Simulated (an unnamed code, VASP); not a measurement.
# Hf3C2F2 in two plane-wave programs, part 2 of 2

Wanted: the spread between two codes on one cell, functional and k mesh. The cell is taken from a series of runs on this material, whose earlier steps may have relaxed, scaled, displaced or heated it; both programs get it as it stands.

VASP 6.6.1 and the unnamed code.

So far: The structure; the unnamed code: single point, LDA.

### Step 3. VASP: single point, LDA

Level of this step: LDA; plane waves and PAW (F, Hf_pv, C) (VASP).

The same cell, functional (in two slightly different forms), mesh and smearing now go to VASP, with its own data sets.

Lines of VASP's logs that name or quote its potential files are left out.

INCAR reads:

```
SYSTEM = Hf3C2F2
PREC = Accurate
ENCUT = 520
EDIFF = 1E-06
NELM = 120
ISMEAR = -1
SIGMA = 0.05
LREAL = .FALSE.
ALGO = Normal
GGA = CA
NBANDS = 123
LASPH = .TRUE.
LORBIT = 11
LWAVE = .FALSE.
LCHARG = .FALSE.
ISIF = 2
GGA_COMPAT = .FALSE.
```

POSCAR reads:

```
Hf3C2F2
1.0
    6.4759432388      0.0000000000      0.0000000000
   -3.2379716194      5.6083313583      0.0000000000
    0.0000000000      0.0000000000     22.3000000000
F Hf C
8 12 8
Direct
    0.3333333333      0.1666666667      0.6691700413
    0.3333333333      0.6666666667      0.6691700413
    0.8333333333      0.1666666667      0.6691700413
    0.8333333333      0.6666666667      0.6691700413
    0.3333333333      0.1666666667      0.3308299587
    0.3333333333      0.6666666667      0.3308299587
    0.8333333333      0.1666666667      0.3308299587
    0.8333333333      0.6666666667      0.3308299587
    0.1666666667      0.3333333333      0.6111576415
    0.1666666667      0.8333333333      0.6111576415
    0.6666666667      0.3333333333      0.6111576415
    0.6666666667      0.8333333333      0.6111576415
    0.3333333333      0.1666666667      0.5000000000
    0.3333333333      0.6666666667      0.5000000000
    0.8333333333      0.1666666667      0.5000000000
    0.8333333333      0.6666666667      0.5000000000
    0.0000000000      0.0000000000      0.3888423585
    0.0000000000      0.5000000000      0.3888423585
    0.5000000000      0.0000000000      0.3888423585
    0.5000000000      0.5000000000      0.3888423585
    0.0000000000      0.0000000000      0.5617420982
    0.0000000000      0.5000000000      0.5617420982
    0.5000000000      0.0000000000      0.5617420982
    0.5000000000      0.5000000000      0.5617420982
    0.1666666667      0.3333333333      0.4382579018
    0.1666666667      0.8333333333      0.4382579018
    0.6666666667      0.3333333333      0.4382579018
    0.6666666667      0.8333333333      0.4382579018
```

KPOINTS reads:

```
Automatic mesh
0
Gamma
6 6 1
0 0 0
```

PAW data sets: F, Hf_pv and C (LDA family, release 64).

Run with:

```
export OMP_NUM_THREADS=3
mpirun -np 1 vasp_std
```

Numbers of over 12 decimals in the logs are rounded to 6 here.

Log:

```text
[banner, memory and clock lines left out]
running    1 mpi-ranks, on    1 nodes
 distrk:  each k-point on    1 cores,    1 groups
 distr:  one band on    1 cores,    1 groups
 Offloading initialized ...    1 GPUs detected
 POSCAR found type information on POSCAR F HfC
 POSCAR found :  3 types and      28 ions
|                                                                             |
|               ----> ADVICE to this user running VASP <----                  |
|                                                                             |
|     You have a (more or less) 'large supercell' and for larger cells it     |
|     might be more efficient to use real-space projection operators.         |
|     Therefore, try LREAL= Auto in the INCAR file.                           |
|     Mind: For very accurate calculation, you might also keep the            |
|     reciprocal projection scheme (i.e. LREAL=.FALSE.).                      |
|                                                                             |

 LDA part: xc-table for (Slater(with rela. corr.)+CA(PZ))
 , standard interpolation
 POSCAR, INCAR and KPOINTS ok, starting setup
 FFT: planning ... GRIDC
 FFT: planning ... GRID_SOFT
 FFT: planning ... GRID
 WAVECAR not read
 entering main loop
       N       E                     dE             d eps       ncg     rms          rms(c)
DAV:   1     0.158169984916E+04    0.15817E+04   -0.11182E+05  2034   0.150E+03
DAV:   2    -0.173171576312E+03   -0.17549E+04   -0.17103E+04  2106   0.402E+02
DAV:   3    -0.321376342142E+03   -0.14820E+03   -0.14598E+03  1948   0.102E+02
DAV:   4    -0.327706527035E+03   -0.63302E+01   -0.63032E+01  2220   0.211E+01
DAV:   5    -0.327843659117E+03   -0.13713E+00   -0.13687E+00  2060   0.309E+00    0.200E+02
DAV:   6    -0.283533888449E+03    0.44310E+02   -0.22771E+02  1889   0.343E+01    0.139E+02
DAV:   7    -0.283552392525E+03   -0.18504E-01   -0.26355E+01  2036   0.156E+01    0.194E+01
DAV:   8    -0.282881642720E+03    0.67075E+00   -0.48225E+00  2028   0.634E+00    0.320E+00
DAV:   9    -0.282862214325E+03    0.19428E-01   -0.27563E-01  2068   0.154E+00    0.214E+00
DAV:  10    -0.282846189855E+03    0.16024E-01   -0.40927E-02  2180   0.705E-01    0.120E+00
DAV:  11    -0.282841542182E+03    0.46477E-02   -0.14373E-02  2204   0.365E-01    0.610E-01
DAV:  12    -0.282841621652E+03   -0.79469E-04   -0.54567E-03  1996   0.159E-01    0.598E-01
DAV:  13    -0.282844859571E+03   -0.32379E-02   -0.38283E-03  2068   0.141E-01    0.155E-01
DAV:  14    -0.282848199590E+03   -0.33400E-02   -0.19404E-03  2004   0.107E-01    0.619E-02
[...]
DAV:  19    -0.282853491913E+03   -0.13380E-03   -0.45072E-06  1644   0.403E-03    0.605E-03
DAV:  20    -0.282853550502E+03   -0.58589E-04   -0.50347E-06  1582   0.390E-03    0.327E-03
DAV:  21    -0.282853556187E+03   -0.56847E-05   -0.53904E-07  1324   0.168E-03    0.311E-03
DAV:  22    -0.282853586945E+03   -0.30758E-04   -0.24026E-06  1484   0.349E-03    0.596E-03
DAV:  23    -0.282853588847E+03   -0.19018E-05   -0.32324E-07  1212   0.191E-03    0.373E-03
DAV:  24    -0.282853597273E+03   -0.84267E-05   -0.27881E-07  1164   0.117E-03    0.917E-04
DAV:  25    -0.282853600851E+03   -0.35773E-05   -0.14766E-07  1156   0.787E-04    0.545E-04
DAV:  26    -0.282853601485E+03   -0.63395E-06   -0.30031E-08  1188   0.366E-04
   1 F= -.28285360E+03 E0= -.28282385E+03  d E =-.595054E-01
```

From OUTCAR (step 3):

```text
ion  position               nearest neighbor table
   1  0.333  0.167  0.669-   9 2.27  11 2.27  10 2.27
   2  0.333  0.667  0.669-  10 2.27  12 2.27   9 2.27
   3  0.833  0.167  0.669-  11 2.27   9 2.27  12 2.27
   4  0.833  0.667  0.669-  12 2.27  10 2.27  11 2.27
   5  0.333  0.167  0.331-  17 2.27  20 2.27  19 2.27
   6  0.333  0.667  0.331-  18 2.27  19 2.27  20 2.27
   7  0.833  0.167  0.331-  19 2.27  18 2.27  17 2.27
   8  0.833  0.667  0.331-  20 2.27  17 2.27  18 2.27
   9  0.167  0.333  0.611-  24 2.17  21 2.17  22 2.17   1 2.27   3 2.27   2 2.27  13 3.10  15 3.10
                            14 3.10  11 3.24  11 3.24  12 3.24  10 3.24  10 3.24  12 3.24
  10  0.167  0.833  0.611-  23 2.17  22 2.17  21 2.17   2 2.27   4 2.27   1 2.27  14 3.10  16 3.10
                            13 3.10  12 3.24  12 3.24   9 3.24   9 3.24  11 3.24  11 3.24
  11  0.667  0.333  0.611-  22 2.17  23 2.17  24 2.17   3 2.27   1 2.27   4 2.27  15 3.10  13 3.10
                            16 3.10   9 3.24   9 3.24  12 3.24  12 3.24  10 3.24  10 3.24
  12  0.667  0.833  0.611-  21 2.17  24 2.17  23 2.17   4 2.27   2 2.27   3 2.27  16 3.10  14 3.10
                            15 3.10  10 3.24  10 3.24  11 3.24  11 3.24   9 3.24   9 3.24
  13  0.333  0.167  0.500-  25 2.32  21 2.32  24 2.32  23 2.32  27 2.32  26 2.32   9 3.10  17 3.10
                            20 3.10  19 3.10  11 3.10  10 3.10  15 3.24  15 3.24  14 3.24  14 3.24
  14  0.333  0.667  0.500-  26 2.32  22 2.32  23 2.32  24 2.32  28 2.32  25 2.32  10 3.10  18 3.10
                            19 3.10  12 3.10  20 3.10   9 3.10  16 3.24  16 3.24  15 3.24  13 3.24
  15  0.833  0.167  0.500-  27 2.32  23 2.32  22 2.32  25 2.32  21 2.32  28 2.32  11 3.10  19 3.10
                            18 3.10   9 3.10  17 3.10  12 3.10  13 3.24  13 3.24  14 3.24  16 3.24
  16  0.833  0.667  0.500-  28 2.32  24 2.32  21 2.32  26 2.32  22 2.32  27 2.32  12 3.10  20 3.10
                            17 3.10  18 3.10  10 3.10  11 3.10  14 3.24  14 3.24  13 3.24  15 3.24
  17  0.000  0.000  0.389-  28 2.17  25 2.17  26 2.17   5 2.27   8 2.27   7 2.27  13 3.10  16 3.10
                            15 3.10  19 3.24  19 3.24  18 3.24  18 3.24  20 3.24  20 3.24
  18  0.000  0.500  0.389-  27 2.17  26 2.17  25 2.17   6 2.27   7 2.27   8 2.27  14 3.10  15 3.10
                            16 3.10  20 3.24  20 3.24  19 3.24  17 3.24  17 3.24  19 3.24
  19  0.500  0.000  0.389-  26 2.17  27 2.17  28 2.17   7 2.27   6 2.27   5 2.27  15 3.10  14 3.10
                            13 3.10  17 3.24  17 3.24  18 3.24  20 3.24  20 3.24  18 3.24
  20  0.500  0.500  0.389-  25 2.17  28 2.17  27 2.17   8 2.27   5 2.27   6 2.27  16 3.10  13 3.10
                            14 3.10  18 3.24  18 3.24  17 3.24  19 3.24  19 3.24  17 3.24
  21  0.000  0.000  0.562-  12 2.17   9 2.17  10 2.17  13 2.32  16 2.32  15 2.32
  22  0.000  0.500  0.562-  11 2.17  10 2.17   9 2.17  14 2.32  15 2.32  16 2.32
  23  0.500  0.000  0.562-  10 2.17  11 2.17  12 2.17  15 2.32  14 2.32  13 2.32
  24  0.500  0.500  0.562-   9 2.17  12 2.17  11 2.17  16 2.32  13 2.32  14 2.32
  25  0.167  0.333  0.438-  20 2.17  17 2.17  18 2.17  13 2.32  15 2.32  14 2.32
  26  0.167  0.833  0.438-  19 2.17  18 2.17  17 2.17  14 2.32  16 2.32  13 2.32
  27  0.667  0.333  0.438-  18 2.17  19 2.17  20 2.17  15 2.32  13 2.32  16 2.32
  28  0.667  0.833  0.438-  17 2.17  20 2.17  19 2.17  16 2.32  14 2.32  15 2.32

  LATTYP: Found a hexagonal cell.
 ALAT       =     6.4759432388
 C/A-ratio  =     3.4435138138

 Subroutine GETGRP returns: Found 12 space group operations
 (whereof  6 operations were pure point group operations)

The static configuration has the point symmetry C_3v.
 The point group associated with its full space group is D_3d.

 Found      7 irreducible k-points:

   k-points           NKPTS =      7   k-points in BZ     NKDIM =      7   number of bands    NBANDS=    123

   dimension x,y,z NGX =    48 NGY =   48 NGZ =  168
   dimension x,y,z NGXF=    96 NGYF=   96 NGZF=  336

   ENCUT  =  520.0 eV  38.22 Ry    6.18 a.u.  12.04 12.04 41.46*2*pi/ulx,y,z

   NELECT =     208.0000    total number of electrons

 k-points in reciprocal lattice and weights: Automatic mesh
   0.00000000  0.00000000  0.00000000       0.028
   0.16666667  0.00000000  0.00000000       0.167
   0.33333333  0.00000000  0.00000000       0.167
   0.50000000  0.00000000  0.00000000       0.083
   0.16666667  0.16666667  0.00000000       0.167
   0.33333333  0.16666667  0.00000000       0.333
   0.33333333  0.33333333  0.00000000       0.056

 average (electrostatic) potential at core
       1 -81.4986       2 -81.4986       3 -81.4986       4 -81.4986       5 -81.4986
       6 -81.4986       7 -81.4986       8 -81.4986       9 -42.5267      10 -42.5267
      11 -42.5267      12 -42.5267      13 -41.3140      14 -41.3140      15 -41.3140
      16 -41.3140      17 -42.5267      18 -42.5267      19 -42.5267      20 -42.5267
      21 -57.8593      22 -57.8593      23 -57.8593      24 -57.8593      25 -57.8593
      26 -57.8593      27 -57.8593      28 -57.8593

 E-fermi :   0.7612

 k-point     1 :       0.0000    0.0000    0.0000
  band No.  band energies     occupation
    ...
     99      -1.8149      2.00000
    100      -1.8149      2.00000
    101      -1.7204      2.00000
    102      -1.7204      2.00000
    103      -1.7204      2.00000
    104       0.9501      0.04470
    105       0.9501      0.04470
    106       1.2702      0.00008
    107       1.6559      0.00000
    108       1.6559      0.00000
    ...

 k-point     2 :       0.1667    0.0000    0.0000
  band No.  band energies     occupation
    ...
    100      -1.8135      2.00000
    101      -1.7718      2.00000
    102      -1.1063      2.00000
    103      -1.1063      2.00000
    104       0.5991      1.92483
    105       1.1266      0.00134
    106       1.2805      0.00006
    107       1.5926      0.00000
    108       1.7112      0.00000
    109       1.7112      0.00000
    ...

 k-point     3 :       0.3333    0.0000    0.0000
  band No.  band energies     occupation
    ...
    100      -1.8958      2.00000
    101      -1.4221      2.00000
    102      -0.2246      2.00000
    103      -0.2246      2.00000
    104      -0.1067      2.00000
    105       1.2071      0.00027
    106       1.4482      0.00000
    107       1.6281      0.00000
    108       1.8528      0.00000
    109       1.8528      0.00000
    ...

  Total       -1.2722283     -1.2722283     -1.6007257      0.0000000      0.0000000      0.0000000
  in kB       -2.5167152     -2.5167152     -3.1665469      0.0000000      0.0000000      0.0000000
  external PRESSURE =      -2.7333258 kB  Pullay stress =       0.0000000 kB

  energy-cutoff  :      520.00
  volume of cell :      809.92
      direct lattice vectors                 reciprocal lattice vectors
     6.475943239  0.000000000  0.000000000     0.154417660  0.089153077 -0.000000000
    -3.237971619  5.608331358  0.000000000     0.000000000  0.178306155  0.000000000
     0.000000000  0.000000000 22.300000000     0.000000000 -0.000000000  0.044843049

 POSITION                                       TOTAL-FORCE (eV/Angst)
 -----------------------------------------------------------------------------------
      1.61899      0.93472     14.92249        -0.000000      0.000000     -0.120634
     -0.00000      3.73889     14.92249        -0.000000     -0.000000     -0.120634
      4.85696      0.93472     14.92249         0.000000     -0.000000     -0.120634
      3.23797      3.73889     14.92249        -0.000000     -0.000000     -0.120634
      1.61899      0.93472      7.37751         0.000000      0.000000      0.120634
     -0.00000      3.73889      7.37751        -0.000000      0.000000      0.120634
      4.85696      0.93472      7.37751         0.000000      0.000000      0.120634
      3.23797      3.73889      7.37751         0.000000      0.000000      0.120634
      0.00000      1.86944     13.62882         0.000000     -0.000000      0.105762
     -1.61899      4.67361     13.62882         0.000000     -0.000000      0.105762
      3.23797      1.86944     13.62882         0.000000      0.000000      0.105762
      1.61899      4.67361     13.62882         0.000000     -0.000000      0.105762
      1.61899      0.93472     11.15000         0.000000     -0.000000      0.000000
     -0.00000      3.73889     11.15000        -0.000000     -0.000000      0.000000
      4.85696      0.93472     11.15000         0.000000     -0.000000      0.000000
      3.23797      3.73889     11.15000        -0.000000     -0.000000      0.000000
      0.00000      0.00000      8.67118        -0.000000      0.000000     -0.105762
     -1.61899      2.80417      8.67118        -0.000000      0.000000     -0.105762
      3.23797      0.00000      8.67118        -0.000000      0.000000     -0.105762
      1.61899      2.80417      8.67118        -0.000000     -0.000000     -0.105762
      0.00000      0.00000     12.52685        -0.000000     -0.000000      0.031344
     -1.61899      2.80417     12.52685        -0.000000      0.000000      0.031344
      3.23797      0.00000     12.52685        -0.000000     -0.000000      0.031344
      1.61899      2.80417     12.52685        -0.000000      0.000000      0.031344
      0.00000      1.86944      9.77315         0.000000     -0.000000     -0.031344
     -1.61899      4.67361      9.77315         0.000000      0.000000     -0.031344
      3.23797      1.86944      9.77315         0.000000     -0.000000     -0.031344
      1.61899      4.67361      9.77315         0.000000      0.000000     -0.031344
 -----------------------------------------------------------------------------------
    total drift:                                0.000004     -0.000002      0.000001

  FREE ENERGIE OF THE ION-ELECTRON SYSTEM (eV)
  ---------------------------------------------------
  free  energy   TOTEN  =      -282.8536014847 eV

  energy  without entropy=     -282.7940960571  energy(sigma->0) =     -282.82384877

 total charge
# of ion       s       p       d       tot
------------------------------------------
    1        1.728   4.339   0.000   6.067
    2        1.728   4.339   0.000   6.067
    3        1.728   4.339   0.000   6.067
    4        1.728   4.339   0.000   6.067
    5        1.728   4.339   0.000   6.067
    6        1.728   4.339   0.000   6.067
    7        1.728   4.339   0.000   6.067
    8        1.728   4.339   0.000   6.067
    9        0.324   6.554   1.799   8.678
   10        0.324   6.554   1.799   8.678
   11        0.324   6.554   1.799   8.678
   12        0.324   6.554   1.799   8.678
   13        0.313   6.654   1.828   8.794
   14        0.313   6.654   1.828   8.794
   15        0.313   6.654   1.828   8.794
   16        0.313   6.654   1.828   8.794
   17        0.324   6.554   1.799   8.678
   18        0.324   6.554   1.799   8.678
   19        0.324   6.554   1.799   8.678
   20        0.324   6.554   1.799   8.678
   21        0.866   1.593   0.000   2.459
   22        0.866   1.593   0.000   2.459
   23        0.866   1.593   0.000   2.459
   24        0.866   1.593   0.000   2.459
   25        0.866   1.593   0.000   2.459
   26        0.866   1.593   0.000   2.459
   27        0.866   1.593   0.000   2.459
   28        0.866   1.593   0.000   2.459
--------------------------------------------------
tot         24.602 126.510  21.704 172.816

[... 3 further parts left out ...]
```

### Step 4. Differences

Known differences besides the potentials themselves: the two LDA forms differ slightly; the data sets hold 400 valence electrons in the unnamed code (on its default PAW (the set named soft_2) files) and 208 in VASP; the cutoff is 420 eV in the unnamed code and 520 eV in VASP; VASP's log shows a relativistic correction to its local exchange, the unnamed code's none. Total energies have different zeros and are not compared.

Forces on 7 of the 28 atoms, those with the largest forces and the largest differences (eV/Å; atoms numbered as in POSCAR):

```
atom       unnamed x, y, z          VASP x, y, z
  F1   0.000, 0.000, 0.005  0.000, 0.000, -0.121
  F2   0.000, 0.000, 0.005  0.000, 0.000, -0.121
  F3   0.000, 0.000, 0.005  0.000, 0.000, -0.121
  F4   0.000, 0.000, 0.005  0.000, 0.000, -0.121
  F5  0.000, 0.000, -0.005   0.000, 0.000, 0.121
  F6  0.000, 0.000, -0.005   0.000, 0.000, 0.121
  F7  0.000, 0.000, -0.005   0.000, 0.000, 0.121
```

The forces differ by 53 meV/Å r.m.s., where the r.m.s. force is 0.003 eV/Å in the unnamed code and 0.050 eV/Å in VASP: the atoms lie near their places of rest in the unnamed code, so a percentage would say little (all taken over all components). Where the cell holds vacuum, a pressure given here is an average over it and none of the material.

### Step 5. Summary of results

```json
{
  "r.m.s. force difference (single point, LDA)": "53 meV/Å"
}
```

The r.m.s. force difference is 53 meV/Å (single point, LDA), beyond the 12 meV/Å picked in this series as the mark of a large difference. The data sets hold unlike numbers of valence electrons (400 in the unnamed code and 208 in VASP), so part of the differences may come from the potentials. What causes the difference of the single point, LDA pair stays open here. Such differences can come from data sets, numerical settings and the points named under the comparisons, not from the functional's error against experiment.

[Lines on the potential files, build, host, timing and source positions are cut from VASP's logs without a mark.]

[Logs are printed without paths, hosts, clocks, repeated set-up lines and the standing remarks that a program may print on its own settings, such as how far it seeks lower states.]

[Hosts, paths, dates, database ids (printed as entryN), source tags and the programs' standing remarks are cut or masked in the printed files.]

[VASP runs that did not converge can be left out without a line of their own.]
